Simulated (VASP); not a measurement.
These are r2SCAN meta-GGA, VASP's PBE PAW potentials (set 64) (plane waves; VASP) values and carry that method's errors.

VASP ran on this input.

**KPOINTS**
```
Automatic mesh
0
Gamma
10 10 10
0 0 0
```

**INCAR**
```
SYSTEM = HgSe
PREC = Accurate; ENCUT = 520; LREAL = F
LASPH = T
EDIFF = 1E-7; NELM = 100; ALGO = Normal
LMAXMIX = 6; LMIXTAU = T
ISMEAR = 1; SIGMA = 0.1
METAGGA = R2SCAN
ISIF = 2
LWAVE = F; LCHARG = F
```

File POSCAR:
```
HgSe
1
    0.0000000000     3.0649187852     3.0649187852
    3.0649187852     0.0000000000     3.0649187852
    3.0649187852     3.0649187852     0.0000000000
Hg Se
1 1
Direct
  0.0000000000   0.0000000000   0.0000000000
  0.2500000000   0.2500000000   0.2500000000
```

POTCAR, in this order: Hg Se (PBE.64 set). Program: vasp_std.

What VASP printed:

### OSZICAR
```
       N       E                     dE             d eps       ncg     rms          rms(c)
DAV:   1     0.515132726756E+02    0.51513E+02   -0.88346E+03  1238   0.126E+03
DAV:   2    -0.645177864004E+02   -0.11603E+03   -0.10974E+03  1337   0.284E+02
DAV:   3    -0.695337350988E+02   -0.50159E+01   -0.49900E+01  1492   0.613E+01
DAV:   4    -0.695609816886E+02   -0.27247E-01   -0.27236E-01  1302   0.461E+00
DAV:   5    -0.695611272406E+02   -0.14555E-03   -0.14555E-03  1452   0.316E-01    0.774E+00
DAV:   6    -0.639861016019E+02    0.55750E+01   -0.35844E+00  1242   0.297E+01    0.979E+00
DAV:   7    -0.641344315447E+02   -0.14833E+00   -0.29983E-01  1222   0.661E+00    0.593E+00
DAV:   8    -0.640073495328E+02    0.12708E+00   -0.18545E-01  1287   0.414E+00    0.123E+00
DAV:   9    -0.641395326209E+02   -0.13218E+00   -0.75154E-02  1237   0.266E+00    0.510E-01
DAV:  10    -0.641314791064E+02    0.80535E-02   -0.60514E-03  1262   0.918E-01    0.247E-01
DAV:  11    -0.641381766211E+02   -0.66975E-02   -0.48319E-03  1247   0.734E-01    0.109E-01
DAV:  12    -0.641404740157E+02   -0.22974E-02   -0.17399E-03  1292   0.371E-01    0.490E-02
DAV:  13    -0.641381605224E+02    0.23135E-02   -0.13654E-03  1227   0.368E-01    0.535E-02
DAV:  14    -0.641402787180E+02   -0.21182E-02   -0.48357E-04  1222   0.205E-01    0.194E-02
DAV:  15    -0.641404440005E+02   -0.16528E-03   -0.40201E-04  1232   0.187E-01    0.716E-03
DAV:  16    -0.641405516303E+02   -0.10763E-03   -0.53070E-05  1232   0.731E-02    0.266E-03
DAV:  17    -0.641405597690E+02   -0.81387E-05   -0.36331E-06  1342   0.196E-02    0.216E-03
DAV:  18    -0.641405604559E+02   -0.68681E-06   -0.11047E-06  1232   0.117E-02    0.953E-04
DAV:  19    -0.641405604827E+02   -0.26884E-07   -0.24992E-07  1252   0.513E-03
   1 F= -.64140560E+02 E0= -.64140629E+02  d E =0.206477E-03
```

OUTCAR:
```
------------------------ aborting loop because EDIFF is reached ----------------------------------------
  FORCE on cell =-STRESS in cart. coord.  units (eV):
  Direction    XX          YY          ZZ          XY          YZ          ZX
  --------------------------------------------------------------------------------------
  Total        0.5853394      0.5853394      0.5853394     -0.0000000     -0.0000000     -0.0000000
  in kB       16.2866382     16.2866382     16.2866382     -0.0000000     -0.0000000     -0.0000000
  external PRESSURE =      16.2866382 kB  Pullay stress =       0.0000000 kB
  volume of cell :       57.58
      direct lattice vectors                 reciprocal lattice vectors
     0.000000000  3.064918785  3.064918785    -0.163136460  0.163136460  0.163136460
     3.064918785  0.000000000  3.064918785     0.163136460 -0.163136460  0.163136460
     3.064918785  3.064918785  0.000000000     0.163136460  0.163136460 -0.163136460
 POSITION                                       TOTAL-FORCE (eV/Angst)
 -----------------------------------------------------------------------------------
      0.00000      0.00000      0.00000         0.000000      0.000000      0.000000
      1.53246      1.53246      1.53246        -0.000000     -0.000000     -0.000000
 -----------------------------------------------------------------------------------
    total drift:                               -0.000001     -0.000001     -0.000001
  FREE ENERGIE OF THE ION-ELECTRON SYSTEM (eV)
  ---------------------------------------------------
  free  energy   TOTEN  =       -64.1405604827 eV

  energy  without entropy=      -64.1407669599  energy(sigma->0) =      -64.14062931
```
(Selected blocks of OUTCAR.)

The compound is HgSe in the zinc blende structure. This cell is one point of a volume scan, at 0.97 of the reference volume.
